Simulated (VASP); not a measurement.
Write the native input for VASP 6.6.1 that does the following.

| Property | Result |
| --- | --- |
| Task | relaxation of cell and atoms |
| Functional | PBE |
| Potentials or basis | VASP PAW PBE potentials, release 64 (Ta_pv, N) |
| Cutoff | 600 eV |
| k mesh | 18 × 18 × 18 |
| Occupations | fermi-dirac, width 0.1 eV |
| Spin | no spin polarisation |
| Target pressure | 440 GPa |
| Dipole correction | no |
| Further INCAR settings | ALGO = Normal; EDIFF = 1e-06; IBRION = 2; EDIFFG = -0.005; NSW = 32; ISIF = 3 |

The structure of TaN (rocksalt type) lies in POSCAR:

```
TaN
1.0
    0.0000000000      1.8845018303      1.8845018303
    1.8845018303      0.0000000000      1.8845018303
    1.8845018303      1.8845018303      0.0000000000
Ta N
1 1
Direct
    0.0000000000      0.0000000000      0.0000000000
    0.5000000000      0.5000000000      0.5000000000
```

One way to write it, as run:

INCAR

```
SYSTEM = TaN
ALGO = Normal ; EDIFF = 1E-6
EDIFFG = -0.005 ; ENCUT = 600
GGA = PE ; IBRION = 2
ISIF = 3 ; ISMEAR = -1
LASPH = .TRUE. ; LCHARG = .FALSE.
LREAL = .FALSE. ; LWAVE = .FALSE.
NELM = 80 ; NSW = 32
PREC = Accurate ; PSTRESS = 4400.0
SIGMA = 0.1
```

KPOINTS

```
k-points
0
G
  18 18 18
  0 0 0
```

Potentials or basis: VASP PAW PBE potentials, release 64 (Ta_pv, N).

Run with:

```bash
$ cat potpaw_PBE.64/Ta_pv/POTCAR potpaw_PBE.64/N/POTCAR > POTCAR
$ mpirun -np 1 vasp_std > vasp.out
```

Results of the run:

| Item | Value |
| --- | --- |
| Relaxed volume | 6.73 Å³/atom |
| Relaxed cell | a = 2.670 Å, b = 2.670 Å, c = 2.670 Å, α = 60.00°, β = 60.00°, γ = 60.00° |
| Space group after relaxing (to 0.1 Å) | Fm-3m (No. 225) |
| Energy change on relaxing (the run minimises the enthalpy) | -106.4 meV/atom |
| Ionic steps | 4 |
| Pressure after relaxing | 440.0 GPa |
| Band gap on the k mesh | zero (bands 8 and 9 overlap by 7.55 eV) |

Caveat: the cell is relaxed towards a set pressure, so the run minimises the enthalpy, not the energy; the highest band is partly filled, so the run has too few bands; spin-orbit coupling is left out, which moves the levels of the heavy elements.

Wall time 2.1 min on 1 thread of Intel Xeon 8259CL, with other jobs on the host, peak memory 0.18 GiB.
